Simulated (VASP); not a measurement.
Output of a VASP run:

**OSZICAR**
```
       N       E                     dE             d eps       ncg     rms          rms(c)
DAV:   1     0.175896374393E+03    0.17590E+03   -0.10506E+04  2704   0.146E+03
DAV:   2    -0.103145373350E+02   -0.18621E+03   -0.17912E+03  3144   0.508E+02
DAV:   3    -0.198394603285E+02   -0.95249E+01   -0.92049E+01  3797   0.997E+01
DAV:   4    -0.204159527474E+02   -0.57649E+00   -0.57453E+00  4052   0.241E+01
DAV:   5    -0.204381461757E+02   -0.22193E-01   -0.22168E-01  4011   0.354E+00    0.132E+01
DAV:   6    -0.172350044575E+02    0.32031E+01   -0.14554E+01  4385   0.380E+01    0.467E+00
DAV:   7    -0.171191706866E+02    0.11583E+00   -0.68634E-01  3809   0.953E+00    0.292E+00
DAV:   8    -0.171066725737E+02    0.12498E-01   -0.16607E-01  3616   0.430E+00    0.824E-01
DAV:   9    -0.171031796075E+02    0.34930E-02   -0.35897E-02  3814   0.183E+00    0.450E-01
DAV:  10    -0.171032007150E+02   -0.21108E-04   -0.22620E-03  3787   0.627E-01    0.162E-01
DAV:  11    -0.171031074530E+02    0.93262E-04   -0.63253E-04  3508   0.253E-01    0.359E-02
DAV:  12    -0.171031064453E+02    0.10077E-05   -0.29519E-05  3648   0.705E-02    0.738E-03
DAV:  13    -0.171031064840E+02   -0.38694E-07   -0.15592E-06  4357   0.144E-02    0.642E-03
DAV:  14    -0.171031067758E+02   -0.29180E-06   -0.29584E-07  3095   0.838E-03    0.303E-03
DAV:  15    -0.171031067631E+02    0.12688E-07   -0.49329E-08  1747   0.319E-03
   1 F= -.17103107E+02 E0= -.17102877E+02  d E =-.688627E-03
```

**OUTCAR**
```
------------------------ aborting loop because EDIFF is reached ----------------------------------------
  FORCE on cell =-STRESS in cart. coord.  units (eV):
  Direction    XX          YY          ZZ          XY          YZ          ZX
  --------------------------------------------------------------------------------------
  Total        1.3935737      1.3935737      1.3935737     -0.0000000     -0.0000000     -0.0000000
  in kB      108.9025600    108.9025600    108.9025600     -0.0000000     -0.0000000     -0.0000000
  external PRESSURE =     108.9025600 kB  Pullay stress =       0.0000000 kB
  volume of cell :       20.50
      direct lattice vectors                 reciprocal lattice vectors
     0.000000000  2.172321745  2.172321745    -0.230168483  0.230168483  0.230168483
     2.172321745  0.000000000  2.172321745     0.230168483 -0.230168483  0.230168483
     2.172321745  2.172321745  0.000000000     0.230168483  0.230168483 -0.230168483
  FREE ENERGIE OF THE ION-ELECTRON SYSTEM (eV)
  ---------------------------------------------------
  free  energy   TOTEN  =       -17.1031067631 eV

  energy  without entropy=      -17.1024181358  energy(sigma->0) =      -17.10287722
```
(Selected blocks of OUTCAR.)

### POSCAR
```
NbN
1
    0.0000000000     2.1723217449     2.1723217449
    2.1723217449     0.0000000000     2.1723217449
    2.1723217449     2.1723217449     0.0000000000
Nb N
1 1
Direct
  0.0000000000   0.0000000000   0.0000000000
  0.5000000000   0.5000000000   0.5000000000
```

### Question
Reconstruct the remaining input files.

### Answer
This is not unique; one that fits is the input of the run itself, vdW-DF-cx, plane waves, VASP's PBE PAW potentials (set 64).

INCAR:
```
AGGAC = 0.0
ALGO = Normal
EDIFF = 1E-7
ENCUT = 520
GGA = CX
ISIF = 2
ISMEAR = 1
LASPH = .TRUE.
LCHARG = .FALSE.
LMAXMIX = 4
LREAL = .FALSE.
LUSE_VDW = .TRUE.
LWAVE = .FALSE.
NELM = 100
PREC = Accurate
SIGMA = 0.1
SYSTEM = NbN
```

### KPOINTS
```
Automatic mesh
0
Gamma
14 14 14
0 0 0
```

POTCAR, in this order: Nb_sv N (PBE.64 set). Program: vasp_std.

The compound is NbN in the rock salt structure, the cubic δ form, which competes with hexagonal ones. This cell is one point of a volume scan, at 0.97 of the reference volume. VASP warned that the highest band is occupied, so more bands are needed.
